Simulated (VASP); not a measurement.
Consider the following.

```
VN
1.0
    0.00000     2.00073     2.00073
    2.00073     0.00000     2.00073
    2.00073     2.00073     0.00000
V N
1 1
Direct
  0.00000   0.00000   0.00000
  0.50000   0.50000   0.50000
```

Computed with PBE GGA with D4 dispersion, VASP's PBE PAW potentials (set 64) (plane waves; VASP). Settings: 520 eV cut-off, 15×15×15 Γ-centred mesh, first-order Methfessel-Paxton smearing of 0.10 eV, potentials V_sv N.

Problem. Give the stress tensor in GPa (positive for a compressed cell).

Solution. 
```
23.09   0.00   0.00
 0.00  23.09   0.00
 0.00   0.00  23.09
```
The pressure is its mean diagonal, 23.09 GPa.

The compound is VN in the rock salt structure, which distorts at low temperature. This cell is one point of a volume scan, at 0.94 of the reference volume. The run is not spin-polarised, so no magnetic state was tried. VASP warned that the highest band is occupied, so more bands are needed.
